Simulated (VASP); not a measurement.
Output of a VASP run:

**OUTCAR**
```
 ion  position               nearest neighbor table
   1  0.500  0.500  0.500-   2 2.91   2 2.91   2 2.91   2 2.91   2 2.91   2 2.91
   2  0.000  0.000  0.000-   1 2.91   1 2.91   1 2.91   1 2.91   1 2.91   1 2.91
  LATTYP: Found a face centered cubic cell.
 ALAT       =     5.8233358040
 Subroutine PRICEL returns:
 Original cell was already a primitive cell.
 Subroutine GETGRP returns: Found 48 space group operations
The static configuration has the point symmetry O_h .
The dynamic configuration has the point symmetry O_h .
 Subroutine INISYM returns: Found 48 space group operations
 Subroutine IBZKPT returns following result:
 Found     47 irreducible k-points:

 Following reciprocal coordinates:
            Coordinates               Weight
  0.000000  0.000000  0.000000      1.000000
  0.100000  0.000000  0.000000      8.000000
  0.200000  0.000000  0.000000      8.000000
  0.300000  0.000000  0.000000      8.000000
  0.400000  0.000000  0.000000      8.000000
  0.500000  0.000000  0.000000      4.000000
  0.100000  0.100000  0.000000      6.000000
  0.200000  0.100000  0.000000     24.000000
  0.300000  0.100000  0.000000     24.000000
  0.400000  0.100000  0.000000     24.000000
  0.500000  0.100000  0.000000     24.000000
 -0.400000  0.100000  0.000000     24.000000
 -0.300000  0.100000  0.000000     24.000000
 -0.200000  0.100000  0.000000     24.000000
 -0.100000  0.100000  0.000000     12.000000
  0.200000  0.200000  0.000000      6.000000
  0.300000  0.200000  0.000000     24.000000
  0.400000  0.200000  0.000000     24.000000
  0.500000  0.200000  0.000000     24.000000
 -0.400000  0.200000  0.000000     24.000000
 -0.300000  0.200000  0.000000     24.000000
 -0.200000  0.200000  0.000000     12.000000
  0.300000  0.300000  0.000000      6.000000
  0.400000  0.300000  0.000000     24.000000
  0.500000  0.300000  0.000000     24.000000
 -0.400000  0.300000  0.000000     24.000000
 -0.300000  0.300000  0.000000     12.000000
  0.400000  0.400000  0.000000      6.000000
  0.500000  0.400000  0.000000     24.000000
 -0.400000  0.400000  0.000000     12.000000
  0.500000  0.500000  0.000000      3.000000
  0.300000  0.200000  0.100000     24.000000
  0.400000  0.200000  0.100000     48.000000
  0.500000  0.200000  0.100000     48.000000
 -0.400000  0.200000  0.100000     24.000000
  0.400000  0.300000  0.100000     24.000000
  0.500000  0.300000  0.100000     48.000000
 -0.400000  0.300000  0.100000     48.000000
 -0.300000  0.300000  0.100000     48.000000
 -0.200000  0.300000  0.100000     24.000000
   k-points           NKPTS =     47   k-points in BZ     NKDIM =     47   number of bands    NBANDS=     12
   number of dos      NEDOS =    301   number of ions     NIONS =      2
   total plane-waves  NPLWV =  21952
   dimension x,y,z NGX =    28 NGY =   28 NGZ =   28
   dimension x,y,z NGXF=    56 NGYF=   56 NGZF=   56
   ions per type =               1   1
   PREC   = accura    normal or accurate (medium, high low for compatibility)
   ISTART =      0    job   : 0-new  1-cont  2-samecut
   ICHARG =      2    charge: 1-file 2-atom 10-const
   ISPIN  =      1    spin polarized calculation?
   LNONCOLLINEAR =      F non collinear calculations
   LSORBIT =      F    spin-orbit coupling
   INIWAV =      1    electr: 0-lowe 1-rand  2-diag
   ENCUT  =  400.0 eV  29.40 Ry    5.42 a.u.   6.71  6.71  6.71*2*pi/ulx,y,z
   NELM   =    100;   NELMIN=  2; NELMDL= -5     # of ELM steps
   EDIFF  = 0.1E-05   stopping-criterion for ELM
   LREAL  =      F    real-space projection
   NLSPLINE    = F    spline interpolate recip. space projectors
   LMAXMIX     =    6 max onsite mixed and CHGCAR
   VOSKOWN=      0    Vosko Wilk Nusair interpolation
   EDIFFG = -.1E-01   stopping-criterion for IOM
   NSW    =     60    number of steps for IOM
   NBLOCK =      1;   KBLOCK =     60    inner block; outer block
   IBRION =      2    ionic relax: 0-MD 1-quasi-New 2-CG
...
```

File OSZICAR:
```
       N       E                     dE             d eps       ncg     rms          rms(c)
DAV:   1     0.120381873288E+03    0.12038E+03   -0.62334E+03  1128   0.122E+03
DAV:   2    -0.421356305784E+01   -0.12460E+03   -0.12167E+03  1536   0.232E+02
DAV:   3    -0.147988445426E+02   -0.10585E+02   -0.10313E+02  1384   0.854E+01
DAV:   4    -0.154785675275E+02   -0.67972E+00   -0.62873E+00  2048   0.187E+01
DAV:   5    -0.155186517623E+02   -0.40084E-01   -0.39767E-01  1640   0.362E+00    0.323E+02
DAV:   6    -0.158337134977E+02   -0.31506E+00   -0.19029E+01  1668   0.252E+01    0.208E+01
DAV:   7    -0.182289677357E+02   -0.23953E+01   -0.75632E+01  1804   0.781E+01    0.290E+02
DAV:   8    -0.184252388599E+02   -0.19627E+00   -0.46191E+00  1600   0.181E+01    0.195E+02
DAV:   9    -0.160358140349E+02    0.23894E+01   -0.26844E+00  1744   0.132E+01    0.101E+02
DAV:  10    -0.151967725870E+02    0.83904E+00   -0.15910E+00  1756   0.919E+00    0.369E+01
DAV:  11    -0.151885865033E+02    0.81861E-02   -0.63839E-02  2164   0.126E+00    0.554E+01
DAV:  12    -0.149416339503E+02    0.24695E+00   -0.10089E+00  1720   0.663E+00    0.537E+00
DAV:  13    -0.149329068780E+02    0.87271E-02   -0.59666E-02  2172   0.131E+00    0.542E+00
DAV:  14    -0.149252845296E+02    0.76223E-02   -0.10405E-01  1736   0.217E+00    0.110E+01
DAV:  15    -0.149251514375E+02    0.13309E-03   -0.10771E-02  1788   0.673E-01    0.180E+00
DAV:  16    -0.149248153346E+02    0.33610E-03   -0.11295E-03  1652   0.177E-01    0.158E+00
DAV:  17    -0.149248121718E+02    0.31629E-05   -0.24801E-04  2064   0.116E-01    0.365E-01
DAV:  18    -0.149247744369E+02    0.37735E-04   -0.20833E-04  1824   0.961E-02    0.293E-01
DAV:  19    -0.149247763792E+02   -0.19423E-05   -0.83272E-05  1864   0.548E-02    0.432E-01
DAV:  20    -0.149247676818E+02    0.86974E-05   -0.86802E-05  1816   0.668E-02    0.101E-01
DAV:  21    -0.149247673507E+02    0.33114E-06   -0.87351E-06  1796   0.183E-02
   1 F= -.14924767E+02 E0= -.14924978E+02  d E =-.149248E+02
```

File OUTCAR:
```
------------------------ aborting loop because EDIFF is reached ----------------------------------------
  FORCE on cell =-STRESS in cart. coord.  units (eV):
  Direction    XX          YY          ZZ          XY          YZ          ZX
  --------------------------------------------------------------------------------------
  Total        0.0115194      0.0115194      0.0115194      0.0000000     -0.0000000      0.0000000
  in kB        0.3738403      0.3738403      0.3738403      0.0000000     -0.0000000      0.0000000
  external PRESSURE =       0.3738403 kB  Pullay stress =       0.0000000 kB
  volume of cell :       49.37
      direct lattice vectors                 reciprocal lattice vectors
     0.000000000  2.911667902  2.911667902    -0.171722881  0.171722881  0.171722881
     2.911667902  0.000000000  2.911667902     0.171722881 -0.171722881  0.171722881
     2.911667902  2.911667902  0.000000000     0.171722881  0.171722881 -0.171722881
  FREE ENERGIE OF THE ION-ELECTRON SYSTEM (eV)
  ---------------------------------------------------
  free  energy   TOTEN  =       -14.9247673507 eV

  energy  without entropy=      -14.9253983097  energy(sigma->0) =      -14.92497767

 reached required accuracy - stopping structural energy minimisation
```
(Selected blocks of OUTCAR.)

File POSCAR:
```
CeAs
1
    0.0000000000     2.9116679020     2.9116679020
    2.9116679020     0.0000000000     2.9116679020
    2.9116679020     2.9116679020     0.0000000000
Ce As
1 1
Direct
  0.5000000000   0.5000000000   0.5000000000
  1.0000000000   0.0000000000   1.0000000000
```

Reconstruct the remaining input files.

This is not unique; one that fits is the input of the run itself, LDA (Ceperley-Alder, Perdew-Zunger), plane waves, VASP's LDA PAW potentials (set 64).

**KPOINTS**
```
kpoints
0
gamma
  10 10 10
0 0 0
```

**INCAR**
```
SYSTEM=CeAs
PREC=Accurate; ENCUT=400; LREAL=F
LASPH=T
EDIFF=1E-6; NELM=100; ALGO=Normal
LMAXMIX=6
ISMEAR=1; SIGMA=0.1
IBRION=2; NSW=60; ISIF=3
EDIFFG=-0.01
LWAVE=F; LCHARG=F
```

POTCAR, in this order: Ce As (LDA.64 set). Program: vasp_std.

The structure comes from a computed database's CeAs entry (Fm-3m); how it stands against other phases isn't given here. It was relaxed first, which changed the volume by -12 %. The start is the result of an earlier pass. The run is not spin-polarised, so no magnetic state was tried. The electron count is odd and the run is not spin-polarised, which forces a metal.
